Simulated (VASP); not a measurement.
# Sc5Te2Rh (a cell with a defect) in VASP: notebook

Runs on Sc5Te2Rh (a cell with a defect). Level: PBE. Tasks: single point, molecular dynamics.

Everything below comes from runs of VASP 6.6.1. Logs are shortened: lines on timing, memory, paths and dates and some standing lists are left out, and cuts for length are marked.

**1. The crystal as given**

The cell holds a defect, 8 atoms: a = 7.819 Å, b = 7.597 Å, c = 3.880 Å, α = 90.64°, β = 90.87°, γ = 60.10°.

The cell was built by a generator and needn't be a form met in nature.

**2. Single point, PBE**

INCAR reads:

```
SYSTEM = Sc5Te2Rh
PREC = Accurate
ENCUT = 520
EDIFF = 1E-6
ISMEAR = -1
SIGMA = 0.1
LREAL = .False.
LASPH = .True.
NELM = 100
ALGO = Fast
ISIF = 2
LWAVE = .False.
LCHARG = .False.
GGA = PE
NBANDS = 51
```

KPOINTS reads:

```
regular mesh
0
Gamma
  2 2 4
  0 0 0
```

POSCAR reads:

```
Sc5Te2Rh
1.0
    3.9712830000      6.7347650000     -0.0596670000
   -3.7497560000      6.6068670000     -0.0428390000
   -0.0083680000     -0.0294290000      3.8794160000
Sc Rh Te
5 1 2
Direct
    0.2360255970      0.7796926251      0.9908391345
    0.7453099264      0.0106169777      0.9765253915
    0.0082304481      0.2286443196      0.9939088719
    0.3790564809      0.0247527237      0.4870798968
    0.0241588899      0.5967281786      0.4938719454
    0.9978006310      0.0045916161      0.4830596849
    0.3094648065      0.3360990095      0.0108804990
    0.6799494762      0.6777051792      0.9918420086
```

Potentials or basis: VASP PAW PBE potentials, release 64 (Sc_sv, Rh_pv, Te).

Run with:

```bash
cat potpaw_PBE.64/Sc_sv/POTCAR potpaw_PBE.64/Rh_pv/POTCAR potpaw_PBE.64/Te/POTCAR > POTCAR
mpirun -np 1 vasp_std > vasp.out
```

OUTCAR:

```text
SYSTEM = Sc5Te2Rh
   PREC = Accurate
   ENCUT = 520
   EDIFF = 1E-6
   ISMEAR = -1
   LREAL = .False.
   LASPH = .True.
   NELM = 100
   ISIF = 2
   GGA = PE

 ion  position               nearest neighbor table
   1  0.236  0.780  0.991-   6 2.63   6 2.66   3 2.96   7 3.13   8 3.16   4 3.22   5 3.25   4 3.28
                             5 3.31   2 3.33
   2  0.745  0.011  0.977-   6 2.75   6 2.75   8 2.82   7 3.06   3 3.22   1 3.33   5 3.36   4 3.37

   3  0.008  0.229  0.994-   6 2.59   6 2.62   7 2.85   1 2.96   8 3.08   4 3.14   4 3.21   2 3.22

   4  0.379  0.025  0.487-   7 2.84   7 2.94   6 3.06   3 3.14   8 3.17   8 3.18   3 3.21   1 3.22
                             1 3.28   2 3.37
   5  0.024  0.597  0.494-   7 2.84   7 2.91   6 3.00   8 3.10   8 3.14   1 3.25   1 3.31   2 3.36

   6  0.998  0.005  0.483-   3 2.59   3 2.62   1 2.63   1 2.66   2 2.75   2 2.75   5 3.00   4 3.06

   7  0.309  0.336  0.011-   5 2.84   4 2.84   3 2.85   5 2.91   4 2.94   2 3.06   1 3.13
   8  0.680  0.678  0.992-   2 2.82   3 3.08   5 3.10   5 3.14   1 3.16   4 3.17   4 3.18

  LATTYP: Found a triclinic cell.
 ALAT       =     3.8795366464
 B/A-ratio  =     2.8608939694
 C/A-ratio  =     2.1887913666
 COS(alpha) =     0.0031736866
 COS(beta)  =     0.4468787592
 COS(gamma) =     0.7098326605

  Lattice vectors:

 A1 = (   0.0083680000,   0.0294290000,  -3.8794160000)
 A2 = (   3.9880190000,   6.7936230000,  -7.8184990000)
 A3 = (   3.7581240000,  -6.5774380000,  -3.8365770000)

Analysis of symmetry for initial positions (statically):
=====================================================================
 Subroutine PRICEL returns:
 Original cell was already a primitive cell.

 Routine SETGRP: Setting up the symmetry group for a
 triclinic supercell.

 Subroutine GETGRP returns: Found  1 space group operations
 (whereof  1 operations were pure point group operations)
 out of a pool of  2 trial point group operations.

The static configuration has the point symmetry C_1 .

Analysis of symmetry for dynamics (positions and initial velocities):
=====================================================================
 Subroutine PRICEL returns:
 Original cell was already a primitive cell.

 Routine SETGRP: Setting up the symmetry group for a
 triclinic supercell.

 Subroutine GETGRP returns: Found  1 space group operations
 (whereof  1 operations were pure point group operations)
 out of a pool of  2 trial point group operations.

The dynamic configuration has the point symmetry C_1 .

 Subroutine INISYM returns: Found  1 space group operations
 (whereof  1 operations are pure point group operations),
 and found     1 'primitive' translations

----------------------------------------------------------------------------------------

                                     Primitive cell

  volume of cell :     199.7443

  direct lattice vectors                    reciprocal lattice vectors
     3.971283000  6.734765000 -0.059667000     0.128311649  0.072829209  0.000829249
    -3.749756000  6.606867000 -0.042839000    -0.130793193  0.077127392  0.000302959
    -0.008368000 -0.029429000  3.879416000     0.000529183  0.001971833  0.257786857

  length of vectors
     7.818676897  7.596920218  3.879536646     0.147542064  0.151840659  0.257794941

  position of ions in fractional coordinates (direct lattice)
     0.236025597  0.779692625  0.990839134
     0.745309926  0.010616978  0.976525391
     0.008230448  0.228644320  0.993908872
     0.379056481  0.024752724  0.487079897
     0.024158890  0.596728179  0.493871945
     0.997800631  0.004591616  0.483059685
     0.309464807  0.336099010  0.010880499
     0.679949476  0.677705179  0.991842009

  ion indices of the primitive-cell ions
   primitive index   ion index
                 1           1
                 2           2
                 3           3
                 4           4
                 5           5
                 6           6
                 7           7
                 8           8

----------------------------------------------------------------------------------------

 KPOINTS: regular mesh

Automatic generation of k-mesh.
 Grid dimensions read from file:
 generate k-points for:    2    2    4

 Generating k-lattice:

  Cartesian coordinates                     Fractional coordinates (reciprocal lattice)
     0.064155824  0.036414605  0.000414625     0.500000000  0.000000000  0.000000000
    -0.065396596  0.038563696  0.000151480    -0.000000000  0.500000000  0.000000000
     0.000132296  0.000492958  0.064446714     0.000000000  0.000000000  0.250000000

  Length of vectors
     0.073771032  0.075920329  0.064448735

  Shift w.r.t. Gamma in fractional coordinates (k-lattice)
     0.000000000  0.000000000  0.000000000

 Subroutine IBZKPT returns following result:
 ===========================================

 Found     12 irreducible k-points:

 Following reciprocal coordinates:
            Coordinates               Weight
  0.000000  0.000000  0.000000      1.000000
  0.500000  0.000000 -0.000000      1.000000
  0.000000  0.500000  0.000000      1.000000
  0.500000  0.500000  0.000000      1.000000
  0.000000  0.000000  0.250000      2.000000
  0.500000  0.000000  0.250000      2.000000
  0.000000  0.500000  0.250000      2.000000
  0.500000  0.500000  0.250000      2.000000
  0.000000  0.000000  0.500000      1.000000
  0.500000  0.000000  0.500000      1.000000
  0.000000  0.500000  0.500000      1.000000
  0.500000  0.500000  0.500000      1.000000
   k-points           NKPTS =     12   k-points in BZ     NKDIM =     12   number of bands    NBANDS=     51
   number of dos      NEDOS =    301   number of ions     NIONS =      8
   total plane-waves  NPLWV = 108000
   dimension x,y,z NGX =    60 NGY =   60 NGZ =   30
   dimension x,y,z NGXF=   120 NGYF=  120 NGZF=   60
   ions per type =               5   1   2
   NGX,Y,Z   is equivalent  to a cutoff of  12.76, 13.13, 12.86 a.u.
   NGXF,Y,Z  is equivalent  to a cutoff of  25.52, 26.26, 25.71 a.u.
 SYSTEM =  Sc5Te2Rh
   PREC   = accura    normal or accurate (medium, high low for compatibility)
   ISTART =      0    job   : 0-new  1-cont  2-samecut
   ICHARG =      2    charge: 1-file 2-atom 10-const
   ISPIN  =      1    spin polarized calculation?
   LNONCOLLINEAR =      F non collinear calculations
   LSORBIT =      F    spin-orbit coupling
   LASPH  =      T    aspherical Exc in radial PAW
   ENCUT  =  520.0 eV  38.22 Ry    6.18 a.u.  14.54 14.13  7.21*2*pi/ulx,y,z
   NELM   =    100;   NELMIN=  2; NELMDL= -5     # of ELM steps
   EDIFF  = 0.1E-05   stopping-criterion for ELM
   LREAL  =      F    real-space projection
   EDIFFG = 0.1E-04   stopping-criterion for IOM
   NSW    =      0    number of steps for IOM
   IBRION =     -1    ionic relax: 0-MD 1-quasi-New 2-CG
   NFREE  =      0    steps in history (QN), initial steepest desc. (CG)
   ISIF   =      2    stress and relaxation
   ISYM   =      2    0-nonsym 1-usesym 2-fastsym
   POTIM  = 0.5000    time-step for ionic-motion
   TEBEG  =    0.0;   TEEND  =   0.0 temperature during run
   PSTRESS=    0.0 pullay stress
   NELECT =      82.0000    total number of electrons
   NUPDOWN=      -1.0000    fix difference up-down
   EMIN   =  10.00;   EMAX   =-10.00  energy-range for DOS
   EFERMI =   0.00;   METHOD = LEGACY
   ISMEAR =    -1;   SIGMA  =   0.10  broadening in eV -4-tet -1-fermi 0-gaus
   EFERMI_NEDOS =   21; number of points for ismear=-14 and -15
   IALGO  =     68    algorithm
   IMIX   =      4    mixing-type and parameters
     AMIX     =   0.40;   BMIX     =  1.00
     AMIX_MAG =   1.60;   BMIX_MAG =  1.00
  volume/ion in A,a.u.               =      24.97       168.49
  Fermi-wavevector in a.u.,A,eV,Ry     =   1.216712  2.299253 20.141918  1.480389
  Thomas-Fermi vector in A             =   2.352057
   LORBIT       =      0    0 simple, 1 ext, 2 COOP (PROOUT), +10 PAW based schemes
   GGA     = PE    functional components
   LHFCALC =     F    Hartree Fock is set to
   AEXX    =    0.0000 exact exchange contribution
   IVDW    =     0    specifies the selected vdW correction
   LEPSILON=     F    determine dielectric tensor
   LRPA    =     F    only Hartree local field effects (RPA)
 non-spin polarized calculation
 RMM-DIIS sequential band-by-band and
  energy-cutoff  :      520.00
  volume of cell :      199.74
 maximum number of plane-waves:      5424
 NGX is ok and might be reduce to    60
   NGX = 29   NGY = 29   NGZ = 15

 number of electron      82.0000009 magnetization

 Free energy of the ion-electron system (eV)
  ---------------------------------------------------
  ext. energy  EPLUGINS =         0.00000000
  ---------------------------------------------------
  free energy    TOTEN  =       -50.35757749 eV

  energy without entropy =      -50.10203527  energy(sigma->0) =      -50.22980638

 E-fermi :   5.4651     XC(G=0):  -9.8608

 val. band max:        5.4275725971   @ k =   0.5000   0.5000   0.0000
 cond. band min:       5.4795956949   @ k =   0.0000   0.5000   0.5000
 fundamental gap:      0.0520230979
 Fermi energy:         5.4650529203

 k-point     1 :       0.0000    0.0000    0.0000
  band No.  band energies     occupation
      1     -44.4415      2.00000
      2     -44.3638      2.00000
      3     -44.2624      2.00000
      4     -44.1954      2.00000
      5     -43.9244      2.00000
      6     -40.9348      2.00000
[... 43 lines left out ...]
     50       7.1383      0.00000
     51       7.4080      0.00000

 k-point     2 :       0.5000    0.0000   -0.0000
  band No.  band energies     occupation
      1     -44.4415      2.00000
      2     -44.3638      2.00000
      3     -44.2625      2.00000
      4     -44.1953      2.00000
      5     -43.9244      2.00000
      6     -40.9348      2.00000
[... 532 lines left out ...]
 k-point    12 :       0.5000    0.5000    0.5000
  band No.  band energies     occupation
      1     -44.4382      2.00000
      2     -44.3625      2.00000
      3     -44.2579      2.00000
      4     -44.1970      2.00000
      5     -43.9237      2.00000
      6     -40.9287      2.00000
[... 43 lines left out ...]
     50       7.2917      0.00000
     51       8.0359      0.00000

------------------------ aborting loop because EDIFF is reached ----------------------------------------

  FORCE on cell =-STRESS in cart. coord.  units (eV):
  Direction    XX          YY          ZZ          XY          YZ          ZX
  --------------------------------------------------------------------------------------
  -------------------------------------------------------------------------------------
  Total       -0.6674613      6.0619100      1.3642315     -1.8567894      0.2405701      0.0175912
  in kB       -5.3538005     48.6234305     10.9426920    -14.8935684      1.9296467      0.1411011
  external PRESSURE =      18.0707740 kB  Pullay stress =       0.0000000 kB

 VOLUME and BASIS-vectors are now :
 -----------------------------------------------------------------------------
  energy-cutoff  :      520.00
  volume of cell :      199.74
      direct lattice vectors                 reciprocal lattice vectors
     3.971283000  6.734765000 -0.059667000     0.128311649  0.072829209  0.000829249
    -3.749756000  6.606867000 -0.042839000    -0.130793193  0.077127392  0.000302959
    -0.008368000 -0.029429000  3.879416000     0.000529183  0.001971833  0.257786857

 POSITION                                       TOTAL-FORCE (eV/Angst)
 -----------------------------------------------------------------------------------
     -1.99462      6.71174      3.79639         0.633446     -0.253564     -0.037639
      2.91185      5.06089      3.74342        -0.124259      0.789155      0.137757
     -0.83299      1.53680      3.84550        -1.350639      0.037493     -0.148091
      1.40845      2.70206      1.86591         0.612088     -0.318019      0.295882
     -2.14578      4.09067      1.88893        -1.213049     -0.281577      0.075428
      3.94129      6.73607      1.81426         0.911725     -0.638386      0.124387
     -0.03141      4.30441      0.00935         0.520514      1.267125     -0.425244
      0.15074      9.02762      3.77817         0.010175     -0.602227     -0.022480
 -----------------------------------------------------------------------------------
    total drift:                               -0.000431      0.000409     -0.000741

  FREE ENERGIE OF THE ION-ELECTRON SYSTEM (eV)
  ---------------------------------------------------
  free  energy   TOTEN  =       -50.3575774931 eV

  energy  without entropy=      -50.1020352687  energy(sigma->0) =      -50.22980638
```

Wall time 2.9 min (1 thread of AMD EPYC 9R45 (Zen 5), shared host); peak memory 0.35 GiB.

What came out:

- Free energy: -50.3576 eV
- Pressure: 1.8 GPa
- Largest force: 1.434 eV/Å
- Band gap on the k mesh: none (metal or under the smearing width)

Forces in eV/Å, atoms in the order of the input:
```
Sc   0.633 -0.254 -0.038
Sc  -0.124  0.789  0.138
Sc  -1.351  0.037 -0.148
Sc   0.612 -0.318  0.296
Sc  -1.213 -0.282  0.075
Rh   0.912 -0.638  0.124
Te   0.521  1.267 -0.425
Te   0.010 -0.602 -0.022
```

Stress tensor (GPa, compression positive):
```
-0.54 -1.49  0.01
-1.49  4.86  0.19
 0.01  0.19  1.09
```

Levels at points of the mesh, in eV from the Fermi level:
```
           k point  band 38  band 39  band 40  band 41  band 42  band 43  band 44  band 45
(0.00, 0.00, 0.00)    -1.37    -1.08    -0.41     0.44     0.61     0.63     0.86     1.12
(0.50, 0.00, 0.00)    -1.14    -0.94    -0.37    -0.07     0.54     0.69     1.01     1.04
(0.00, 0.50, 0.00)    -1.03    -0.84    -0.37    -0.14     0.45     0.79     1.07     1.12
(0.50, 0.50, 0.00)    -1.36    -0.85    -0.53    -0.04     0.63     0.72     0.87     0.87
(0.00, 0.00, 0.50)    -1.37    -0.47    -0.36    -0.32    -0.09     0.31     0.43     0.62
(0.50, 0.00, 0.50)    -1.13    -0.59    -0.42    -0.25     0.10     0.11     0.40     0.53
(0.00, 0.50, 0.50)    -1.01    -0.57    -0.39    -0.25     0.01     0.15     0.28     0.59
(0.50, 0.50, 0.50)    -0.92    -0.49    -0.35    -0.12    -0.07     0.12     0.22     0.58
```

Caveat: the k mesh is coarse (spacing up to 0.48 Å⁻¹), so the values aren't converged. Spin-orbit coupling is left out, which matters for the levels of Te.

**3. Single point, PBE**

INCAR reads:

```
SYSTEM = Sc5Te2Rh
ALGO     = Fast           ! electronic algorithm
EDIFF    = 1E-6           ! SCF threshold, eV
ENCUT    = 520            ! plane-wave cutoff, eV
GGA      = PE             ! functional
ISIF     = 2              ! what is computed and relaxed
ISMEAR   = -1             ! smearing method
LASPH    = .True.         ! aspherical terms in the spheres
LCHARG   = .False.        ! write CHGCAR
LREAL    = .False.        ! projectors in reciprocal space
LWAVE    = .False.        ! write WAVECAR
NBANDS   = 51             ! bands
NELM     = 100            ! most SCF steps
PREC     = Accurate       ! precision mode
SIGMA    = 0.1            ! smearing width, eV
```

KPOINTS reads:

```
k-points
0
Gamma
  2 2 4
  0 0 0
```

POSCAR reads:

```
Sc5Te2Rh
1.0
    3.9712830000      6.7347650000     -0.0596670000
   -3.7497560000      6.6068670000     -0.0428390000
   -0.0083680000     -0.0294290000      3.8794160000
Sc Rh Te
5 1 2
Direct
    0.2366959425      0.7775056630      0.9921185307
    0.7429334955      0.0137310998      0.9783564948
    0.0050281594      0.2315261757      0.9936158857
    0.3807537181      0.0204646675      0.4840174702
    0.0234938439      0.5984265357      0.4951255038
    0.9980493075      0.0028386200      0.4824468971
    0.3101510951      0.3376942502      0.0119181004
    0.6804281753      0.6770940915      0.9909432610
```

Potentials or basis: VASP PAW PBE potentials, release 64 (Sc_sv, Rh_pv, Te).

Run with:

```bash
cat potpaw_PBE.64/Sc_sv/POTCAR potpaw_PBE.64/Rh_pv/POTCAR potpaw_PBE.64/Te/POTCAR > POTCAR
mpirun -np 1 vasp_std > vasp.out
```

It took 2.9 min on 1 thread of AMD EPYC 9R45 (Zen 5), shared host; peak memory 0.34 GiB.

It converged, with:

```yaml
Free_energy: -50.4492 eV
Pressure: 1.4 GPa
Largest_force: 1.251 eV/Å
Band_gap_on_the_k_mesh: none (metal or under the smearing width)
```

Forces on the atoms (eV/Å):
```
Sc   0.511 -0.181 -0.065
Sc  -0.032  0.741  0.116
Sc  -1.087  0.041 -0.152
Sc   0.438 -0.230  0.346
Sc  -1.202 -0.298  0.057
Rh   0.854 -0.556  0.146
Te   0.551  1.039 -0.429
Te  -0.033 -0.556 -0.020
```

Stress tensor (GPa, compression positive):
```
-0.86 -1.41  0.02
-1.41  4.45  0.20
 0.02  0.20  0.70
```

Levels at points of the mesh, in eV from the Fermi level:
```
           k point  band 37  band 38  band 39  band 40  band 41  band 42  band 43  band 44  band 45  band 46
(0.00, 0.00, 0.00)    -1.52    -1.36    -1.10    -0.43     0.45     0.60     0.63     0.86     1.10     1.24
(0.50, 0.00, 0.00)    -1.56    -1.14    -0.95    -0.39    -0.07     0.53     0.68     1.00     1.06     1.19
(0.00, 0.50, 0.00)    -1.59    -1.03    -0.87    -0.37    -0.15     0.45     0.80     1.05     1.11     1.29
(0.50, 0.50, 0.00)    -1.45    -1.34    -0.86    -0.52    -0.05     0.59     0.70     0.87     0.88     1.19
(0.00, 0.00, 0.50)    -2.06    -1.38    -0.49    -0.37    -0.30    -0.09     0.31     0.46     0.62     0.65
(0.50, 0.00, 0.50)    -2.09    -1.15    -0.60    -0.40    -0.25     0.10     0.11     0.38     0.53     0.66
(0.00, 0.50, 0.50)    -2.11    -1.03    -0.58    -0.38    -0.24     0.01     0.17     0.27     0.57     0.75
(0.50, 0.50, 0.50)    -2.14    -0.94    -0.49    -0.36    -0.14    -0.06     0.14     0.23     0.57     0.78
```

Caveat: the k mesh is coarse (spacing up to 0.48 Å⁻¹), so the values aren't converged. The run has no spin-orbit coupling, so splittings on Te are missing.

**4. Single point, PBE**

INCAR reads:

```
SYSTEM = Sc5Te2Rh
  PREC = Accurate
  ENCUT = 520
  EDIFF = 1E-6
  ISMEAR = -1
  SIGMA = 0.1
  LREAL = .FALSE.
  LASPH = .TRUE.
  NELM = 100
  ALGO = Fast
  ISIF = 2
  LWAVE = .FALSE.
  LCHARG = .FALSE.
  GGA = PE
  NBANDS = 51
```

KPOINTS reads:

```
Automatic mesh
0
G
  2 2 4
  0 0 0
```

POSCAR reads:

```
Sc5Te2Rh
1.0
    3.9712830000      6.7347650000     -0.0596670000
   -3.7497560000      6.6068670000     -0.0428390000
   -0.0083680000     -0.0294290000      3.8794160000
Sc Rh Te
5 1 2
Direct
    0.2376850295      0.7749745295      0.9930837751
    0.7413220202      0.0169070381      0.9801946328
    0.0011438568      0.2351920522      0.9930413863
    0.3825405443      0.0161608769      0.4821242070
    0.0214639022      0.6009978021      0.4963091949
    0.9985220779      0.0007699079      0.4820490504
    0.3111637820      0.3390879042      0.0124921885
    0.6807074603      0.6764606415      0.9901548763
```

Run with:

```bash
cat potpaw_PBE.64/Sc_sv/POTCAR potpaw_PBE.64/Rh_pv/POTCAR potpaw_PBE.64/Te/POTCAR > POTCAR
mpirun -np 1 vasp_std > vasp.out
```

Wall time 2.8 min (1 thread of AMD EPYC 9R45 (Zen 5), shared host); peak memory 0.35 GiB.

The run converged. Its results:

* Free energy: -50.5471 eV
* Pressure: 1.0 GPa
* Largest force: 1.170 eV/Å
* Band gap on the k mesh: none (metal or under the smearing width)

Forces in eV/Å, atoms in the order of the input:
```
Sc   0.378 -0.109 -0.084
Sc   0.054  0.655  0.096
Sc  -0.782  0.038 -0.143
Sc   0.262 -0.149  0.360
Sc  -1.132 -0.293  0.027
Rh   0.783 -0.449  0.159
Te   0.533  0.805 -0.400
Te  -0.097 -0.497 -0.016
```

Stress tensor (GPa, compression positive):
```
-1.22 -1.31  0.02
-1.31  4.04  0.23
 0.02  0.23  0.29
```

Levels at points of the mesh, in eV from the Fermi level:
```
           k point  band 38  band 39  band 40  band 41  band 42  band 43  band 44  band 45
(0.00, 0.00, 0.00)    -1.36    -1.11    -0.43     0.46     0.60     0.64     0.86     1.10
(0.50, 0.00, 0.00)    -1.13    -0.96    -0.41    -0.08     0.53     0.68     1.00     1.07
(0.00, 0.50, 0.00)    -1.03    -0.90    -0.37    -0.15     0.46     0.81     1.04     1.10
(0.50, 0.50, 0.00)    -1.32    -0.88    -0.50    -0.06     0.55     0.68     0.87     0.90
(0.00, 0.00, 0.50)    -1.40    -0.50    -0.37    -0.26    -0.10     0.31     0.49     0.62
(0.50, 0.00, 0.50)    -1.16    -0.61    -0.38    -0.24     0.10     0.12     0.36     0.53
(0.00, 0.50, 0.50)    -1.05    -0.59    -0.37    -0.24     0.01     0.19     0.25     0.55
(0.50, 0.50, 0.50)    -0.98    -0.49    -0.38    -0.16    -0.04     0.17     0.24     0.58
```

Caveat: the k mesh is coarse (spacing up to 0.48 Å⁻¹), so the values aren't converged. The run has no spin-orbit coupling, so splittings on Te are missing.

(Continued in part 2 of 2.)
